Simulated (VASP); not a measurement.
```
SrSe
1.0
    0.00000     3.12000     3.12000
    3.12000     0.00000     3.12000
    3.12000     3.12000     0.00000
Sr Se
1 1
Direct
  0.00000   0.00000   0.00000
  0.50000   0.50000   0.50000
```

Method: G0W0 on PBE orbitals, VASP's PBE PAW potentials (set 64) (plane waves; VASP). Run with PREC = Normal, 500 eV cut-off, 4×4×4 Γ-centred mesh, Gaussian smearing of 0.010 eV, potentials Sr_sv_GW Se_GW.

The mesh is coarse and the basis finite, so the quasiparticle values are not converged.

NBANDS = 64, ENCUTGW = 150 eV, NOMEGA = 64. The PBE levels (eV) that the step starts from are:

| state | KS energy | filling |
|---|---|---|
| k1 (0.00, 0.00, 0.00), band 5 | -8.77 | 2 |
| k1 (0.00, 0.00, 0.00), band 6 | 2.51 | 2 |
| k1 (0.00, 0.00, 0.00), band 7 | 2.51 | 2 |
| k1 (0.00, 0.00, 0.00), band 8 | 2.51 | 2 |
| k1 (0.00, 0.00, 0.00), band 9 | 5.50 | 0 |
| k1 (0.00, 0.00, 0.00), band 10 | 6.52 | 0 |
| k1 (0.00, 0.00, 0.00), band 11 | 6.52 | 0 |
| k1 (0.00, 0.00, 0.00), band 12 | 6.52 | 0 |
| k5 (0.50, 0.25, 0.00), band 5 | -8.27 | 2 |
| k5 (0.50, 0.25, 0.00), band 6 | 0.50 | 2 |
| k5 (0.50, 0.25, 0.00), band 7 | 1.31 | 2 |
| k5 (0.50, 0.25, 0.00), band 8 | 1.66 | 2 |
| k5 (0.50, 0.25, 0.00), band 9 | 6.06 | 0 |
| k5 (0.50, 0.25, 0.00), band 10 | 8.57 | 0 |
| k5 (0.50, 0.25, 0.00), band 11 | 9.20 | 0 |
| k5 (0.50, 0.25, 0.00), band 12 | 9.31 | 0 |
| k8 (-0.25, 0.50, 0.25), band 5 | -8.30 | 2 |
| k8 (-0.25, 0.50, 0.25), band 6 | 1.11 | 2 |
| k8 (-0.25, 0.50, 0.25), band 7 | 1.19 | 2 |
| k8 (-0.25, 0.50, 0.25), band 8 | 1.19 | 2 |
| k8 (-0.25, 0.50, 0.25), band 9 | 7.08 | 0 |
| k8 (-0.25, 0.50, 0.25), band 10 | 7.08 | 0 |
| k8 (-0.25, 0.50, 0.25), band 11 | 8.43 | 0 |
| k8 (-0.25, 0.50, 0.25), band 12 | 9.03 | 0 |

Q: Give the quasiparticle energies and renormalisation factors Z.

A: 
| state | QP energy (eV) | Z |
|---|---|---|
| k1 (0.00, 0.00, 0.00), band 5 | -9.37 | 0.67 |
| k1 (0.00, 0.00, 0.00), band 6 | 1.88 | 0.77 |
| k1 (0.00, 0.00, 0.00), band 7 | 1.88 | 0.77 |
| k1 (0.00, 0.00, 0.00), band 8 | 1.88 | 0.77 |
| k1 (0.00, 0.00, 0.00), band 9 | 6.05 | 0.80 |
| k1 (0.00, 0.00, 0.00), band 10 | 7.37 | 0.79 |
| k1 (0.00, 0.00, 0.00), band 11 | 7.37 | 0.79 |
| k1 (0.00, 0.00, 0.00), band 12 | 7.37 | 0.79 |
| k5 (0.50, 0.25, 0.00), band 5 | -8.84 | 0.70 |
| k5 (0.50, 0.25, 0.00), band 6 | -0.35 | 0.75 |
| k5 (0.50, 0.25, 0.00), band 7 | 0.56 | 0.76 |
| k5 (0.50, 0.25, 0.00), band 8 | 0.96 | 0.76 |
| k5 (0.50, 0.25, 0.00), band 9 | 6.71 | 0.79 |
| k5 (0.50, 0.25, 0.00), band 10 | 9.42 | 0.77 |
| k5 (0.50, 0.25, 0.00), band 11 | 10.28 | 0.76 |
| k5 (0.50, 0.25, 0.00), band 12 | 10.61 | 0.76 |
| k8 (-0.25, 0.50, 0.25), band 5 | -8.85 | 0.69 |
| k8 (-0.25, 0.50, 0.25), band 6 | 0.35 | 0.75 |
| k8 (-0.25, 0.50, 0.25), band 7 | 0.39 | 0.75 |
| k8 (-0.25, 0.50, 0.25), band 8 | 0.39 | 0.75 |
| k8 (-0.25, 0.50, 0.25), band 9 | 7.86 | 0.78 |
| k8 (-0.25, 0.50, 0.25), band 10 | 7.86 | 0.78 |
| k8 (-0.25, 0.50, 0.25), band 11 | 9.37 | 0.78 |
| k8 (-0.25, 0.50, 0.25), band 12 | 10.40 | 0.77 |
On the mesh the gap opens from 2.19 to 3.37 eV.

The compound is SrSe in the rock salt structure. The cell was not relaxed at this level. The k-mesh is coarse (spacing up to 0.44 per Å, 2π included), so the numbers may not be converged in it.
